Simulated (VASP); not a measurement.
Method: PBEsol GGA, VASP's PBE PAW potentials (set 64) (plane waves; VASP). For the alloy's cell: Settings: 400 eV cut-off, 10×10×3 Γ-centred mesh, tetrahedra with Blöchl corrections, potentials Hg Se Cd.

```
end member          E (eV/atom)  V (Å³/atom)  gap (eV)
------------------  -----------  -----------  --------
CdSe (zinc blende)      -3.0875        28.09      0.48
HgSe (zinc blende)      -2.4052        28.98      0.00
```

An ordered cell with a fraction 0.75 of the second end member relaxes to

Space group R3m, hexagonal axes (No. 160); a = 4.3343 Å, b = 4.3343 Å, c = 42.4274 Å, α = 90.00°, β = 90.00°, γ = 120.00°

```json
[
 {"atom": "Hg", "site": "3a", "symmetry": "3m", "x": "0.0000", "y": "0.0000", "z": "0.0003"},
 {"atom": "Hg", "site": "3a", "symmetry": "3m", "x": "0.0000", "y": "0.0000", "z": "0.2499"},
 {"atom": "Hg", "site": "3a", "symmetry": "3m", "x": "0.0000", "y": "0.0000", "z": "0.4998"},
 {"atom": "Se", "site": "3a", "symmetry": "3m", "x": "0.0000", "y": "0.0000", "z": "0.3126"},
 {"atom": "Se", "site": "3a", "symmetry": "3m", "x": "0.0000", "y": "0.0000", "z": "0.5624"},
 {"atom": "Se", "site": "3a", "symmetry": "3m", "x": "0.0000", "y": "0.0000", "z": "0.8122"},
 {"atom": "Se", "site": "3a", "symmetry": "3m", "x": "0.0000", "y": "0.0000", "z": "0.0631"},
 {"atom": "Cd", "site": "3a", "symmetry": "3m", "x": "0.0000", "y": "0.0000", "z": "0.7498"}
]
```
(The calculation used a cell of 8 atoms; values per cell refer to that cell.)

Unless said otherwise, spin-orbit coupling is left out, though it shifts the bands of the heavy elements here.

Estimate the mixing energy, the deviation from a linear volume and the gap.

Its energy is -2.5741 eV/atom, so the mixing energy is 2 meV/atom. The volume of 28.76 Å³/atom lies +0.0 % from the linear mean. The cell is without a gap at this level.
